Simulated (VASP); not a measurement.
A 63-atom supercell of PbTe (rock salt) holds Te vacancy in charge state +1. It is relaxed twice, with the total moment held at 1 and at 3 μB. All values below come from PBE GGA, VASP's PBE PAW potentials (set 64) (plane waves; VASP). Run with PREC = Normal, LREAL = Auto, ISYM = 0, NELECT = 313.0, EDIFF = 1E-5, 400 eV cut-off, 1×1×1 Γ-centred mesh, Gaussian smearing of 0.050 eV, potentials Te Pb.

The cell is charged, with a uniform compensating background. The supercell is sampled at Γ alone, which is coarse: total energies, pressure and levels can be off, energies of defects by several tenths of an eV.

Which spin state lies lower, and by how much?

The state with 1 μB lies lower, by 0.73 eV.

The cell is a supercell with a defect, built from PbTe (rock salt).
